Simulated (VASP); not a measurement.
# LaRu2 (P4/mmm) in VASP: relaxation of cell and atoms with PBE

Aim: the relaxation of cell and atoms of LaRu2 with PBE.

Everything below comes from runs of VASP 6.6.1. Logs are shortened: lines on timing, memory, paths and dates and some standing lists are left out, and cuts for length are marked.

## (1) The cell of the first run

It takes space group P4/mmm (No. 123, tetragonal). Conventional cell: a = 2.991 Å, b = 2.991 Å, c = 5.714 Å, α = 90.00°, β = 90.00°, γ = 90.00°. La (site symmetry 4/mmm) is surrounded by 8 Ru at 2.62 Å and 4 La at 2.99 Å. Ru (site symmetry 4mm) has 4 La at 2.62 Å and 5 Ru at 2.63 to 2.99 Å as nearest neighbours.

The cell was built by a generator and needn't be a form met in nature.

## (2) Relaxation of cell and atoms, PBE (species swapped into the FeSi2 type (P4/mmm, No. 123))

INCAR

```
SYSTEM = LaRu2
  ALGO = Fast
  EDIFF = 1E-7
  EDIFFG = -0.04
  ENCUT = 600
  GGA = PE
  IBRION = 2
  ISIF = 3
  ISMEAR = 0
  LASPH = .TRUE.
  LCHARG = .FALSE.
  LREAL = .FALSE.
  LWAVE = .FALSE.
  NELM = 100
  NSW = 90
  PREC = Accurate
  SIGMA = 0.1
```

KPOINTS

```
k-points
0
G
  6 6 4
  0 0 0
```

POSCAR

```
LaRu2
1.0
    2.9906920200      0.0000000000      0.0000000000
    0.0000000000      2.9906920200      0.0000000000
    0.0000000000      0.0000000000      5.7139597300
La Ru
1 2
Direct
    0.0000000000      0.0000000000      0.0000000000
    0.5000000000      0.5000000000      0.2700000100
    0.5000000000      0.5000000000      0.7299999900
```

Potentials or basis: VASP PAW PBE potentials, release 64 (La, Ru_pv).

The run is started by

```
$ cat potpaw_PBE.64/La/POTCAR potpaw_PBE.64/Ru_pv/POTCAR > POTCAR
$ mpirun -np 1 vasp_std > vasp.out
```

OUTCAR:

```text
SYSTEM = LaRu2
   EDIFF = 1E-7
   EDIFFG = -0.04
   ENCUT = 600
   GGA = PE
   IBRION = 2
   ISIF = 3
   ISMEAR = 0
   LASPH = .TRUE.
   LREAL = .FALSE.
   NELM = 100
   NSW = 90
   PREC = Accurate

 ion  position               nearest neighbor table
   1  0.000  0.000  0.000-   2 2.62   3 2.62   2 2.62   3 2.62   2 2.62   3 2.62   2 2.62   3 2.62

   2  0.500  0.500  0.270-   1 2.62   1 2.62   1 2.62   1 2.62   3 2.63   3 3.09
   3  0.500  0.500  0.730-   1 2.62   1 2.62   1 2.62   1 2.62   2 2.63   2 3.09

  LATTYP: Found a simple tetragonal cell.
 ALAT       =     2.9906920200
 C/A-ratio  =     1.9105811270

  Lattice vectors:

 A1 = (   2.9906920200,   0.0000000000,   0.0000000000)
 A2 = (   0.0000000000,   2.9906920200,   0.0000000000)
 A3 = (   0.0000000000,   0.0000000000,   5.7139597300)

Analysis of symmetry for initial positions (statically):
=====================================================================
 Subroutine PRICEL returns:
 Original cell was already a primitive cell.

 Routine SETGRP: Setting up the symmetry group for a
 simple tetragonal supercell.

 Subroutine GETGRP returns: Found 16 space group operations
 (whereof 16 operations were pure point group operations)
 out of a pool of 16 trial point group operations.

The static configuration has the point symmetry D_4h.

Analysis of symmetry for dynamics (positions and initial velocities):
=====================================================================
 Subroutine PRICEL returns:
 Original cell was already a primitive cell.

 Routine SETGRP: Setting up the symmetry group for a
 simple tetragonal supercell.

 Subroutine GETGRP returns: Found 16 space group operations
 (whereof 16 operations were pure point group operations)
 out of a pool of 16 trial point group operations.

The dynamic configuration has the point symmetry D_4h.

 Subroutine INISYM returns: Found 16 space group operations
 (whereof 16 operations are pure point group operations),
 and found     1 'primitive' translations

----------------------------------------------------------------------------------------

                                     Primitive cell

  volume of cell :      51.1070

  direct lattice vectors                    reciprocal lattice vectors
     2.990692020  0.000000000  0.000000000     0.334370772  0.000000000  0.000000000
     0.000000000  2.990692020  0.000000000     0.000000000  0.334370772  0.000000000
     0.000000000  0.000000000  5.713959730     0.000000000  0.000000000  0.175009984

  length of vectors
     2.990692020  2.990692020  5.713959730     0.334370772  0.334370772  0.175009984

  position of ions in fractional coordinates (direct lattice)
     0.000000000  0.000000000  0.000000000
     0.500000000  0.500000000  0.270000010
     0.500000000  0.500000000  0.729999990

  ion indices of the primitive-cell ions
   primitive index   ion index
                 1           1
                 2           2
                 3           3

----------------------------------------------------------------------------------------

 KPOINTS: k-points

Automatic generation of k-mesh.
 Grid dimensions read from file:
 generate k-points for:    6    6    4

 Generating k-lattice:

  Cartesian coordinates                     Fractional coordinates (reciprocal lattice)
     0.055728462  0.000000000  0.000000000     0.166666667  0.000000000  0.000000000
     0.000000000  0.055728462  0.000000000     0.000000000  0.166666667  0.000000000
     0.000000000  0.000000000  0.043752496     0.000000000  0.000000000  0.250000000

  Length of vectors
     0.055728462  0.055728462  0.043752496

  Shift w.r.t. Gamma in fractional coordinates (k-lattice)
     0.000000000  0.000000000  0.000000000

 Subroutine IBZKPT returns following result:
 ===========================================

 Found     30 irreducible k-points:

 Following reciprocal coordinates:
            Coordinates               Weight
  0.000000  0.000000  0.000000      1.000000
  0.166667  0.000000  0.000000      4.000000
  0.333333  0.000000  0.000000      4.000000
  0.500000  0.000000  0.000000      2.000000
  0.166667  0.166667  0.000000      4.000000
  0.333333  0.166667  0.000000      8.000000
[... 16 lines left out ...]
  0.333333  0.000000  0.500000      4.000000
  0.500000  0.000000  0.500000      2.000000
 [... further k-points ...]
   k-points           NKPTS =     30   k-points in BZ     NKDIM =     30   number of bands    NBANDS=     23
   number of dos      NEDOS =    301   number of ions     NIONS =      3
   total plane-waves  NPLWV =  27648
   dimension x,y,z NGX =    24 NGY =   24 NGZ =   48
   dimension x,y,z NGXF=    48 NGYF=   48 NGZF=   96
   ions per type =               1   2
   NGX,Y,Z   is equivalent  to a cutoff of  13.34, 13.34, 13.97 a.u.
   NGXF,Y,Z  is equivalent  to a cutoff of  26.68, 26.68, 27.93 a.u.
 SYSTEM =  LaRu2
   PREC   = accura    normal or accurate (medium, high low for compatibility)
   ISTART =      0    job   : 0-new  1-cont  2-samecut
   ICHARG =      2    charge: 1-file 2-atom 10-const
   ISPIN  =      1    spin polarized calculation?
   LNONCOLLINEAR =      F non collinear calculations
   LSORBIT =      F    spin-orbit coupling
   LASPH  =      T    aspherical Exc in radial PAW
   ENCUT  =  600.0 eV  44.10 Ry    6.64 a.u.   5.97  5.97 11.41*2*pi/ulx,y,z
   NELM   =    100;   NELMIN=  2; NELMDL= -5     # of ELM steps
   EDIFF  = 0.1E-06   stopping-criterion for ELM
   LREAL  =      F    real-space projection
   EDIFFG = -.4E-01   stopping-criterion for IOM
   NSW    =     90    number of steps for IOM
   IBRION =      2    ionic relax: 0-MD 1-quasi-New 2-CG
   NFREE  =      1    steps in history (QN), initial steepest desc. (CG)
   ISIF   =      3    stress and relaxation
   ISYM   =      2    0-nonsym 1-usesym 2-fastsym
   POTIM  = 0.5000    time-step for ionic-motion
   TEBEG  =    0.0;   TEEND  =   0.0 temperature during run
   PSTRESS=    0.0 pullay stress
   NELECT =      39.0000    total number of electrons
   NUPDOWN=      -1.0000    fix difference up-down
   EMIN   =  10.00;   EMAX   =-10.00  energy-range for DOS
   EFERMI =   0.00;   METHOD = LEGACY
   ISMEAR =     0;   SIGMA  =   0.10  broadening in eV -4-tet -1-fermi 0-gaus
   EFERMI_NEDOS =   21; number of points for ismear=-14 and -15
   IALGO  =     68    algorithm
   IMIX   =      4    mixing-type and parameters
     AMIX     =   0.40;   BMIX     =  1.00
     AMIX_MAG =   1.60;   BMIX_MAG =  1.00
  volume/ion in A,a.u.               =      17.04       114.96
  Fermi-wavevector in a.u.,A,eV,Ry     =   1.496016  2.827060 30.450699  2.238063
  Thomas-Fermi vector in A             =   2.608086
   LORBIT       =      0    0 simple, 1 ext, 2 COOP (PROOUT), +10 PAW based schemes
   GGA     = PE    functional components
   LHFCALC =     F    Hartree Fock is set to
   AEXX    =    0.0000 exact exchange contribution
   IVDW    =     0    specifies the selected vdW correction
   LEPSILON=     F    determine dielectric tensor
   LRPA    =     F    only Hartree local field effects (RPA)
 conjugate gradient relaxation of ions
 non-spin polarized calculation
 RMM-DIIS sequential band-by-band and
 Gauss-broadening in eV      SIGMA  =   0.10
  energy-cutoff  :      600.00
  volume of cell :       51.11
 maximum number of plane-waves:      1738
 NGX is ok and might be reduce to    24
   NGX = 11   NGY = 11   NGZ = 23

--------------------------------------- Ionic step        1  -------------------------------------------

 number of electron      38.9999992 magnetization

 Free energy of the ion-electron system (eV)
  ---------------------------------------------------
  ext. energy  EPLUGINS =         0.00000000
  ---------------------------------------------------
  free energy    TOTEN  =       -18.67611086 eV

  energy without entropy =      -18.66371583  energy(sigma->0) =      -18.66991334

 E-fermi :  11.9699     XC(G=0): -12.6397

 val. band max:       11.9455107603   @ k =   0.5000   0.3333   0.0000
 cond. band min:      11.9938784194   @ k =   0.0000   0.0000   0.2500
 fundamental gap:      0.0483676592
 Fermi energy:        11.9698912222

 k-point     1 :       0.0000    0.0000    0.0000
  band No.  band energies     occupation
      1     -30.4270      2.00000
      2     -30.0114      2.00000
      3     -30.0114      2.00000
      4     -29.9667      2.00000
      5     -29.9667      2.00000
      6     -29.9630      2.00000
[... 651 lines left out ...]
--------------------------------------- Ionic step        2  -------------------------------------------

 number of electron      39.0000003 magnetization

------------------------ aborting loop EDIFF was not reached (unconverged)  ----------------------------

  FORCE on cell =-STRESS in cart. coord.  units (eV):
  Direction    XX          YY          ZZ          XY          YZ          ZX
  --------------------------------------------------------------------------------------
  -------------------------------------------------------------------------------------
  Total       -3.9810397     -3.9810397     -9.4131703      0.0000000      0.0000000      0.0000000
  in kB      -78.9940250    -78.9940250   -186.7814084      0.0000000      0.0000000      0.0000000
  external PRESSURE =    -114.9231528 kB  Pullay stress =       0.0000000 kB
[... 24 lines left out ...]
--------------------------------------- Ionic step        3  -------------------------------------------

 number of electron      38.9999988 magnetization

------------------------ aborting loop EDIFF was not reached (unconverged)  ----------------------------

  FORCE on cell =-STRESS in cart. coord.  units (eV):
  Direction    XX          YY          ZZ          XY          YZ          ZX
  --------------------------------------------------------------------------------------
  -------------------------------------------------------------------------------------
  Total        0.6215401      0.6215401     -4.6762370     -0.0000000     -0.0000000      0.0000000
  in kB       15.1194513     15.1194513   -113.7531339     -0.0000000     -0.0000000      0.0000000
  external PRESSURE =     -27.8380771 kB  Pullay stress =       0.0000000 kB
[... 18 lines left out ...]
  FREE ENERGIE OF THE ION-ELECTRON SYSTEM (eV)
  ---------------------------------------------------
  free  energy   TOTEN  =       -20.1059957900 eV

  energy  without entropy=      -20.0592747187  energy(sigma->0) =      -20.08263525

[... ionic steps 4 to 19 ...]

--------------------------------------- Ionic step       20  -------------------------------------------

 number of electron      39.0000041 magnetization

------------------------ aborting loop because EDIFF is reached ----------------------------------------
[... 69 lines left out ...]
--------------------------------------- Ionic step       22  -------------------------------------------

 number of electron      39.0000042 magnetization

 Free energy of the ion-electron system (eV)
  ---------------------------------------------------
  ext. energy  EPLUGINS =         0.00000000
  ---------------------------------------------------
  free energy    TOTEN  =       -21.03009857 eV

  energy without entropy =      -21.00364507  energy(sigma->0) =      -21.01687182

 E-fermi :   7.4025     XC(G=0): -10.5775

 val. band max:        7.3990325588   @ k =   0.1667   0.1667   0.0000
 cond. band min:       7.4132819153   @ k =   0.5000   0.5000   0.2500
 fundamental gap:      0.0142493565
 Fermi energy:         7.4025152439

 k-point     1 :       0.0000    0.0000    0.0000
  band No.  band energies     occupation
      1     -36.2151      2.00000
      2     -34.6779      2.00000
      3     -34.6779      2.00000
      4     -34.4426      2.00000
      5     -34.4426      2.00000
      6     -34.3214      2.00000
[... 645 lines left out ...]
  FREE ENERGIE OF THE ION-ELECTRON SYSTEM (eV)
  ---------------------------------------------------
  free  energy   TOTEN  =       -21.0300985680 eV

  energy  without entropy=      -21.0036450724  energy(sigma->0) =      -21.01687182

 reached required accuracy - stopping structural energy minimisation
```

Wall time 25 min (1 thread of Intel Xeon Platinum 8488C (Sapphire Rapids), shared host); peak memory 0.22 GiB.

What came out:

| Item | Value |
| --- | --- |
| Free energy | -21.0301 eV |
| Relaxed volume | 25.00 Å³/atom |
| Relaxed cell | a = 4.006 Å, b = 4.006 Å, c = 4.674 Å, α = 90.00°, β = 90.00°, γ = 90.00° |
| Space group after relaxing (to 0.05 Å) | P4/mmm (No. 123) |
| Energy gained by relaxing | 784.7 meV/atom |
| Ionic steps | 22 |
| Pressure after relaxing | 0.0 GPa |
| Largest force after relaxing | 0.034 eV/Å |
| Band gap on the k mesh | none (metal or under the smearing width) |

Forces in eV/Å, atoms in the order of the input:
```
La   0.000  0.000  0.000
Ru   0.000  0.000  0.034
Ru   0.000  0.000 -0.034
```

Step by step:
```tsv
step	energy change (eV)	largest force (eV/Å)	pressure (GPa)	volume (Å³)
1	0.0000	1.9816	32.57	51.11
2	-0.9177	0.7826	-11.49	80.74
3	-1.4299	0.7998	-2.78	65.86
4	-1.4469	0.8285	-3.61	66.64
5	-1.7586	0.2818	2.03	64.49
6	-1.7646	0.6678	3.28	64.16
7	-1.8699	1.0822	1.20	67.06
8	-1.9294	2.7292	-0.61	73.56
9	-1.9782	2.5111	-1.33	74.53
10	-2.0985	2.0961	-3.19	77.39
11	-2.1278	1.2537	-3.87	82.88
12	-2.1486	1.9249	-3.86	79.67
13	-2.1599	1.7736	-4.02	80.82
14	-2.2381	1.3431	-3.24	79.57
15	-2.3465	0.0380	0.21	75.90
16	-2.3500	0.0421	-0.17	75.96
17	-2.3513	0.0453	-0.49	76.01
18	-2.3515	0.0471	-0.64	76.03
19	-2.3528	0.0576	-0.40	75.69
20	-2.3537	0.0728	-0.08	75.23
21	-2.3538	0.0801	0.06	75.02
22	-2.3540	0.0338	0.01	75.00
```

Final structure:
```xyz
3
Lattice="4.0059 0.0000 0.0000 0.0000 4.0059 0.0000 0.0000 0.0000 4.6738" Properties=species:S:1:pos:R:3 pbc="T T T"
La    0.0000    4.0059    0.0000
Ru    2.0029    2.0029    1.1694
Ru    2.0029    2.0029    3.5044
```

Caveat: the volume moved by over 15 % at a fixed basis, so the end points are rough. Spin-orbit coupling is left out, which matters for the levels of La.
